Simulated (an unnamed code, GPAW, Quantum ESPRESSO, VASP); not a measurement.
# One structure in several programs: HgTe (P3_221, 6 atoms in the cell)

Self-consistent single point.

```yaml
crystal:
  lattice:
    - [4.58273, 0.00000, 0.00000]
    - [-2.29136, 3.96876, 0.00000]
    - [0.00000, 0.00000, 10.22898]
  atoms:
    - { symbol: Hg, position: [0.68832, 0.68832, 0.00000] }
    - { symbol: Hg, position: [0.31168, 0.00000, 0.66667] }
    - { symbol: Hg, position: [0.00000, 0.31168, 0.33333] }
    - { symbol: Te, position: [0.51372, 0.51372, 0.50000] }
    - { symbol: Te, position: [0.48628, 0.00000, 0.16667] }
    - { symbol: Te, position: [0.00000, 0.48628, 0.83333] }
```

Shared settings, as the unnamed code writes them: kpoints.mp_grid.grid = 3 3 2; scf.occupations.method = fermi_dirac; scf.occupations.width = 0.01 eV. Potentials and cutoffs stand in the table.

| code | model | pressure (GPa) | largest force (eV/Å) | gap on the mesh (eV) | cutoff |
|---|---|---|---|---|---|
| unnamed code | PBEsol, default PAW files made with PBE | 0.87 | 0.352 | 0.728 | 420 eV |
| Quantum ESPRESSO | PBEsol, GBRV 1.5 ultrasoft (PBESOL) pseudopotentials | 1.27 | 0.464 | 0.726 | 40 Ry |
| VASP | PBEsol, VASP's PBE PAW potentials (set 64) | 0.87 | 0.405 | – | 300 eV |
| GPAW | PBEsol, GPAW PAW datasets PBEsol (made by gpaw-setup) | 0.91 | 0.364 | 0.725 | 550 eV |

Size of the force on each atom (eV/Å): Sizes of forces hide their directions.

```tsv
code	Hg1	Hg2	Hg3	Te4	Te5	Te6
unnamed code	0.073	0.073	0.073	0.352	0.352	0.352
Quantum ESPRESSO	0.077	0.077	0.077	0.464	0.464	0.464
VASP	0.080	0.080	0.080	0.405	0.405	0.405
GPAW	0.087	0.087	0.087	0.364	0.364	0.364
```

A dash marks a value that a program does not give, or that is left out as unsure.

No gap is tabulated for VASP: it is not read from that output, or partly filled or unconverged empty levels leave it unsure.

Gaps are read on the mesh. The gap changes with the mesh (it is larger on 5 5 2, below), and k-points off the mesh can give a smaller one, so these values are not converged in the mesh.

On the unnamed code's run: spin-orbit coupling is off.

The spread over the programs that give each value: pressure within 0.40 GPa; largest force within 0.112 eV/Å; gap on the mesh within 0.003 eV.

The unnamed code's pressure is given at a fixed set of plane waves, as the other plane-wave codes print theirs; with its correction for the finite basis it is 0.90 GPa.

On the base mesh (5 5 2) the same programs gave: Quantum ESPRESSO pressure 1.01 GPa, gap on the mesh 0.740 eV; the unnamed code pressure 0.61 GPa, gap on the mesh 0.740 eV; GPAW pressure 0.64 GPa, gap on the mesh 0.738 eV; VASP pressure 0.60 GPa.

VASP's run is marked for a possible Pulay error in its stress at this cutoff; no cutoff test was made.

The starting cell comes from a database of computed structures (which also holds hypothetical and non-ambient phases and stackings), without a prior relaxation at this level. Its lattice was rescaled by a random factor within 2.5 % of one.

Left out of this page: CP2K (on another mesh); SIESTA (not drawn, or without a comparable value).

Keys are those of the unnamed code.
